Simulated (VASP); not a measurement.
Level of theory: PBEsol GGA, VASP's PBE PAW potentials (set 64) (plane waves; VASP 6.6.1).

Input for VASP

KPOINTS:
```
Automatic mesh
0
Gamma
5 5 2
0 0 0
```

### INCAR
```
SYSTEM = HgTe
PREC = Accurate; ENCUT = 300; LREAL = .FALSE.
LASPH = .TRUE.
EDIFF = 1E-6; NELM = 100; ALGO = Normal
LMAXMIX = 6
ISMEAR = -1; SIGMA = 0.01
GGA = PS
ISIF = 2
LWAVE = .FALSE.; LCHARG = .FALSE.
```

### POSCAR
```
HgTe
1
    4.5827280000     0.0000000000     0.0000000000
   -2.2913640000     3.9687590000     0.0000000000
    0.0000000000     0.0000000000    10.2289820000
Hg Te
3 3
Direct
  0.6883200000   0.6883200000   0.0000000000
  0.3116800000   0.0000000000   0.6666670000
  0.0000000000   0.3116800000   0.3333330000
  0.5137200000   0.5137200000   0.5000000000
  0.4862800000   0.0000000000   0.1666670000
  0.0000000000   0.4862800000   0.8333330000
```

POTCAR, in this order: Hg Te (PBE.64 set). Program: vasp_std.

Output

### OSZICAR
```
       N       E                     dE             d eps       ncg     rms          rms(c)
DAV:   1     0.265870475678E+03    0.26587E+03   -0.17965E+04   640   0.958E+02
DAV:   2    -0.802375058050E+00   -0.26667E+03   -0.26192E+03   744   0.270E+02
DAV:   3    -0.134508631034E+02   -0.12648E+02   -0.12605E+02   776   0.611E+01
DAV:   4    -0.136010740859E+02   -0.15021E+00   -0.15019E+00   760   0.611E+00
DAV:   5    -0.136023500879E+02   -0.12760E-02   -0.12758E-02   792   0.597E-01    0.135E+01
DAV:   6    -0.128164698188E+02    0.78588E+00   -0.23167E+00   688   0.134E+01    0.109E+01
DAV:   7    -0.127892178087E+02    0.27252E-01   -0.68960E-01   720   0.375E+00    0.344E+00
DAV:   8    -0.127790788983E+02    0.10139E-01   -0.72079E-02   664   0.222E+00    0.126E+00
DAV:   9    -0.127786522382E+02    0.42666E-03   -0.67219E-03   728   0.633E-01    0.329E-01
DAV:  10    -0.127784398800E+02    0.21236E-03   -0.10191E-03   728   0.257E-01    0.651E-02
DAV:  11    -0.127784613515E+02   -0.21471E-04   -0.33758E-04   712   0.126E-01    0.879E-02
DAV:  12    -0.127784490540E+02    0.12297E-04   -0.51490E-05   680   0.592E-02    0.449E-02
DAV:  13    -0.127784500856E+02   -0.10316E-05   -0.23013E-05   688   0.186E-02    0.786E-02
DAV:  14    -0.127784496448E+02    0.44077E-06   -0.32933E-06   584   0.843E-03
   1 F= -.12778450E+02 E0= -.12778450E+02  d E =-.182679E-10
```

File OUTCAR:
```
------------------------ aborting loop because EDIFF is reached ----------------------------------------
  FORCE on cell =-STRESS in cart. coord.  units (eV):
  Direction    XX          YY          ZZ          XY          YZ          ZX
  --------------------------------------------------------------------------------------
  Total        0.6083865      0.6083866      0.8764713      0.0000000      0.0000000     -0.0000000
  in kB        5.2393684      5.2393688      7.5480902      0.0000000      0.0000000     -0.0000000
  external PRESSURE =       6.0089425 kB  Pullay stress =       0.0000000 kB
  volume of cell :      186.04
      direct lattice vectors                 reciprocal lattice vectors
     4.582728000  0.000000000  0.000000000     0.218210638  0.125983966  0.000000000
    -2.291364000  3.968759000  0.000000000     0.000000000  0.251967933  0.000000000
     0.000000000  0.000000000 10.228982000     0.000000000  0.000000000  0.097761439
 POSITION                                       TOTAL-FORCE (eV/Angst)
 -----------------------------------------------------------------------------------
      1.57719      2.73178      0.00000        -0.039154     -0.067816      0.000000
      1.42834      0.00000      6.81932         0.078307      0.000000     -0.000000
     -0.71417      1.23698      3.40966        -0.039154      0.067816      0.000000
      1.17712      2.03883      5.11449         0.197265      0.341673      0.000000
      2.22849      0.00000      1.70483        -0.394530      0.000000      0.000000
     -1.11424      1.92993      8.52415         0.197265     -0.341673      0.000000
 -----------------------------------------------------------------------------------
    total drift:                               -0.001277      0.001929     -0.000023
  FREE ENERGIE OF THE ION-ELECTRON SYSTEM (eV)
  ---------------------------------------------------
  free  energy   TOTEN  =       -12.7784496448 eV

  energy  without entropy=      -12.7784496448  energy(sigma->0) =      -12.77844964
```
(Selected blocks of OUTCAR.)

OUTCAR:
```
 val. band max:        3.6091318990   @ k =   0.0000   0.0000   0.5000

 cond. band min:       4.3318705511   @ k =   0.0000   0.0000   0.0000


 Fermi energy:         3.8085685746

 k-point     1 :       0.0000    0.0000    0.0000
  band No.  band energies     occupation
      1      -8.6454      2.00000
      2      -7.6921      2.00000
      3      -7.6921      2.00000
      4      -3.9038      2.00000
      5      -3.9038      2.00000
      6      -3.6296      2.00000
      7      -3.5902      2.00000
      8      -3.5902      2.00000
      9      -3.4173      2.00000
     10      -3.3328      2.00000
     11      -3.3213      2.00000
     12      -3.3213      2.00000
     13      -3.0897      2.00000
     14      -3.0897      2.00000
     15      -3.0491      2.00000
     16      -3.0133      2.00000
     17      -3.0133      2.00000
     18      -2.9787      2.00000
     19      -1.0981      2.00000
     20      -1.0981      2.00000
     21       1.8247      2.00000
     22       1.8357      2.00000
     23       2.2726      2.00000
     24       2.2726      2.00000
     25       3.3934      2.00000
     26       3.4260      2.00000
     27       3.4261      2.00000
     28       4.3319      0.00000
     29       5.7809      0.00000
     30       5.7809      0.00000
     31       6.6745      0.00000
     32       6.6745      0.00000

 k-point     2 :       0.2000   -0.0000    0.0000
  band No.  band energies     occupation
      1      -8.4477      2.00000
      2      -7.6652      2.00000
      3      -7.6056      2.00000
      4      -3.9511      2.00000
      5      -3.9248      2.00000
      6      -3.5971      2.00000
      7      -3.5221      2.00000
      8      -3.4354      2.00000
      9      -3.4025      2.00000
     10      -3.3230      2.00000
     11      -3.2972      2.00000
     12      -3.2794      2.00000
     13      -3.1116      2.00000
     14      -3.0783      2.00000
     15      -3.0453      2.00000
     16      -2.9922      2.00000
...
```

Unless said otherwise, spin-orbit coupling is left out, though it shifts the bands of the heavy elements here.

The structure is a computed database's HgTe entry with its cell scaled, so the stress and forces are not those of a relaxed crystal. It is the trigonal cinnabar-type phase (P3_221), known from HgTe under pressure, not the usual zinc-blende phase, which is a semimetal; the gap here belongs to the cinnabar-type cell only. The cell was not relaxed at this level. The printed stress also carries a Pulay error from the finite plane-wave basis at 300 eV; the zero printed as "Pullay stress" is not a computed estimate of it.
